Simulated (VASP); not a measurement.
All values below come from LDA (Ceperley-Alder, Perdew-Zunger), VASP's LDA PAW potentials (set 64) (plane waves; VASP).

VASP input:

### INCAR
```
LASPH = T   ! aspherical one-centre terms
ISIF = 2   ! forces and stress, cell fixed
LCHARG = F
EDIFF = 1E-7   ! SCF stop (eV)
NELM = 100
LWAVE = F
LREAL = F   ! projection in real space or not
SYSTEM = NbN
ISMEAR = 1
SIGMA = 0.1   ! width (eV)
ENCUT = 520   ! plane-wave cut-off (eV)
PREC = Accurate
ALGO = Normal   ! blocked Davidson
LMAXMIX = 4
```

POSCAR:
```
NbN
4.4407070
  0.0000000000   0.5000000190   0.5000000190
  0.5000000190   0.0000000000   0.5000000190
  0.5000000190   0.5000000190   0.0000000000
Nb N
1 1
Cart
  0.0000000000   0.0000000000   0.0000000000
  0.5000000190   0.5000000190   0.5000000190
```

### KPOINTS
```
K-points
0
gamma
14 14 14
0 0 0
```

POTCAR, in this order: Nb_sv N (LDA.64 set). Program: vasp_std.

Q: Predict the energy per atom (σ→0), pressure, band gap (on the k-mesh).

A: 
```yaml
energy per atom (σ→0): -11.384 eV/atom
band gap (on the k-mesh): none (metal, semimetal or under 0.01 eV)
pressure: -17.89 GPa
```

OSZICAR:
```
...
DAV:   8    -0.227721982740E+02    0.29271E-01   -0.18319E-01  3788   0.459E+00    0.706E-01
DAV:   9    -0.227695990174E+02    0.25993E-02   -0.28057E-02  4142   0.187E+00    0.436E-01
DAV:  10    -0.227692186830E+02    0.38033E-03   -0.14939E-03  3432   0.453E-01    0.133E-01
DAV:  11    -0.227691522919E+02    0.66391E-04   -0.48177E-04  4336   0.232E-01    0.360E-02
DAV:  12    -0.227691505828E+02    0.17092E-05   -0.25372E-05  3459   0.504E-02    0.814E-03
DAV:  13    -0.227691506720E+02   -0.89248E-07   -0.23063E-06  4731   0.175E-02    0.455E-03
DAV:  14    -0.227691506382E+02    0.33834E-07   -0.15661E-07  2152   0.668E-03
   1 F= -.22769151E+02 E0= -.22768929E+02  d E =-.664538E-03
```

The compound is NbN in the rock salt structure, the cubic δ form, which competes with hexagonal ones. This cell is one point of a volume scan, at 1.06 of the reference volume. VASP warned that the highest band is occupied, so more bands are needed.
